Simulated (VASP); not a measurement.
Output of a VASP run:

**OSZICAR**
```
...
DAV:   3    -0.425005894377E+02    0.36109E+00   -0.22688E+00  4309   0.102E+01    0.112E+00
DAV:   4    -0.424863845782E+02    0.14205E-01   -0.12568E-01  3934   0.244E+00    0.560E-01
DAV:   5    -0.424864268086E+02   -0.42230E-04   -0.32393E-03  4161   0.363E-01    0.283E-01
DAV:   6    -0.424861083913E+02    0.31842E-03   -0.13254E-03  4584   0.219E-01    0.102E-01
DAV:   7    -0.424860783760E+02    0.30015E-04   -0.20206E-04  4379   0.987E-02    0.482E-02
DAV:   8    -0.424860821550E+02   -0.37789E-05   -0.12606E-05  4344   0.213E-02    0.202E-02
DAV:   9    -0.424860815404E+02    0.61457E-06   -0.25249E-06  2970   0.104E-02
   7 F= -.42486082E+02 E0= -.42486160E+02  d E =-.143639E-02  mag=     1.2639
       N       E                     dE             d eps       ncg     rms          rms(c)
DAV:   1    -0.425791632893E+02   -0.93081E-01   -0.26533E+00  3496   0.136E+01    0.309E+00
DAV:   2    -0.427229043923E+02   -0.14374E+00   -0.23854E+00  4388   0.116E+01    0.451E+00
DAV:   3    -0.424891258670E+02    0.23378E+00   -0.10255E+00  4413   0.691E+00    0.450E-01
DAV:   4    -0.424871505987E+02    0.19753E-02   -0.33374E-02  3544   0.951E-01    0.328E-01
DAV:   5    -0.424868438682E+02    0.30673E-03   -0.15445E-03  4528   0.286E-01    0.238E-01
DAV:   6    -0.424868420512E+02    0.18170E-05   -0.47338E-04  4398   0.112E-01    0.122E-01
DAV:   7    -0.424867756005E+02    0.66451E-04   -0.56430E-04  4513   0.146E-01    0.345E-02
DAV:   8    -0.424867687438E+02    0.68566E-05   -0.40497E-05  4556   0.487E-02    0.114E-02
DAV:   9    -0.424867675972E+02    0.11466E-05   -0.46418E-06  3754   0.108E-02    0.424E-03
DAV:  10    -0.424867675100E+02    0.87197E-07   -0.39926E-07  2338   0.545E-03
   8 F= -.42486768E+02 E0= -.42486691E+02  d E =-.212236E-02  mag=     1.2921
       N       E                     dE             d eps       ncg     rms          rms(c)
DAV:   1    -0.424883876275E+02   -0.16200E-02   -0.57651E-02  3488   0.202E+00    0.325E-01
DAV:   2    -0.424894169393E+02   -0.10293E-02   -0.21057E-02  4416   0.108E+00    0.491E-01
DAV:   3    -0.424871873983E+02    0.22295E-02   -0.11588E-02  4421   0.746E-01    0.860E-02
DAV:   4    -0.424870682696E+02    0.11913E-03   -0.58109E-04  3690   0.151E-01    0.457E-02
DAV:   5    -0.424870687189E+02   -0.44935E-06   -0.39938E-05  4219   0.381E-02    0.211E-02
DAV:   6    -0.424870642662E+02    0.44527E-05   -0.17611E-05  4039   0.272E-02    0.699E-03
DAV:   7    -0.424870642318E+02    0.34408E-07   -0.10496E-06  2275   0.747E-03
   9 F= -.42487064E+02 E0= -.42486996E+02  d E =-.296722E-03  mag=     1.2912
       N       E                     dE             d eps       ncg     rms          rms(c)
DAV:   1    -0.424993390103E+02   -0.12275E-01   -0.51998E-01  3488   0.606E+00    0.962E-01
DAV:   2    -0.425073764065E+02   -0.80374E-02   -0.18421E-01  4378   0.317E+00    0.144E+00
DAV:   3    -0.424885336025E+02    0.18843E-01   -0.10073E-01  4443   0.220E+00    0.256E-01
DAV:   4    -0.424874888964E+02    0.10447E-02   -0.53015E-03  3682   0.451E-01    0.137E-01
DAV:   5    -0.424874963258E+02   -0.74294E-05   -0.37925E-04  4372   0.116E-01    0.657E-02
DAV:   6    -0.424874555087E+02    0.40817E-04   -0.15938E-04  4479   0.810E-02    0.218E-02
DAV:   7    -0.424874559379E+02   -0.42917E-06   -0.10503E-05  3629   0.193E-02    0.133E-02
DAV:   8    -0.424874571282E+02   -0.11902E-05   -0.38097E-06  3028   0.116E-02    0.666E-03
DAV:   9    -0.424874577484E+02   -0.62022E-06   -0.75420E-07  1969   0.704E-03
  10 F= -.42487458E+02 E0= -.42487442E+02  d E =-.690238E-03  mag=     1.2994
```

OUTCAR:
```
------------------------ aborting loop because EDIFF is reached ----------------------------------------
  FORCE on cell =-STRESS in cart. coord.  units (eV):
  Direction    XX          YY          ZZ          XY          YZ          ZX
  --------------------------------------------------------------------------------------
  Total       -0.0228979     -0.0228979     -0.0445562     -0.0000000      0.0000000      0.0000000
  in kB       -0.3711113     -0.3711113     -0.7221323     -0.0000000      0.0000000      0.0000000
  external PRESSURE =      -0.4881183 kB  Pullay stress =       0.0000000 kB
  volume of cell :       98.86
      direct lattice vectors                 reciprocal lattice vectors
     3.118644682  0.000000000 -0.000000000     0.320652111  0.185128589  0.000000000
    -1.559322341  2.700825424  0.000000000    -0.000000000  0.370257178 -0.000000000
    -0.000000000  0.000000000 11.736535035     0.000000000 -0.000000000  0.085204023
  FREE ENERGIE OF THE ION-ELECTRON SYSTEM (eV)
  ---------------------------------------------------
  free  energy   TOTEN  =       -42.4874577484 eV

  energy  without entropy=      -42.4874108754  energy(sigma->0) =      -42.48744212

 total charge

# of ion       s       p       d       tot
------------------------------------------
    1        2.259   6.270   3.124  11.654
    2        2.259   6.270   3.124  11.654
    3        1.361   2.320   0.000   3.680
    4        1.361   2.320   0.000   3.680
    5        1.361   2.320   0.000   3.680
    6        1.361   2.320   0.000   3.680
--------------------------------------------------
tot          9.962  21.819   6.248  38.029

 magnetization (x)

# of ion       s       p       d       tot
------------------------------------------
    1        0.006   0.008   0.578   0.592
    2        0.006   0.008   0.578   0.592
    3       -0.000  -0.018   0.000  -0.018
    4       -0.000  -0.018   0.000  -0.018
    5       -0.000  -0.018   0.000  -0.018
    6       -0.000  -0.018   0.000  -0.018
--------------------------------------------------
tot          0.011  -0.056   1.157   1.112

 reached required accuracy - stopping structural energy minimisation
```
(Selected blocks of OUTCAR.)

**POSCAR**
```
VS2
1
    3.1165206335     0.0000000000     0.0000000000
   -1.5582603167     2.6989859442    -0.0000000000
   -0.0000000000    -0.0000000000    11.9921488746
V S
2 4
Direct
  0.6666670000   0.3333330000   0.7500000000
  0.3333330000   0.6666670000   0.2500000000
  0.3333330000   0.6666670000   0.8735279329
  0.6666670000   0.3333330000   0.1264720671
  0.6666670000   0.3333330000   0.3735279329
  0.3333330000   0.6666670000   0.6264720671
```

Question: Write an INCAR and KPOINTS that could have produced this output.

Answer: Several could match; the one computed here: the input of the run itself, PBEsol GGA, plane waves, VASP's PBE PAW potentials (set 64).

INCAR:
```
SYSTEM=VS2
PREC=Accurate; ENCUT=400; LREAL=.False.
LASPH=.True.
EDIFF=1E-6; NELM=100; ALGO=Normal
LMAXMIX=4
ISMEAR=1; SIGMA=0.1
GGA=PS
ISPIN=2
IBRION=2; NSW=60; ISIF=3
EDIFFG=-0.02
LWAVE=.False.; LCHARG=.False.; LORBIT=10
```

KPOINTS:
```
Automatic mesh
0
Gamma
  10 10 3
```

POTCAR, in this order: V_sv S (PBE.64 set). Program: vasp_std. The INCAR's line for the spin-polarised start is left out here.

The run has a spin-polarised start. Without a dispersion term in the relaxation, distances and binding between the weakly bound layers, chains or molecules are unreliable, and so is what depends on them.

The structure comes from a computed database's VS2 entry (P6_3/mmc); how it stands against other phases isn't given here. This run relaxes it. Symmetry was kept, so distortions that lower it aren't found. The start is the result of an earlier pass.
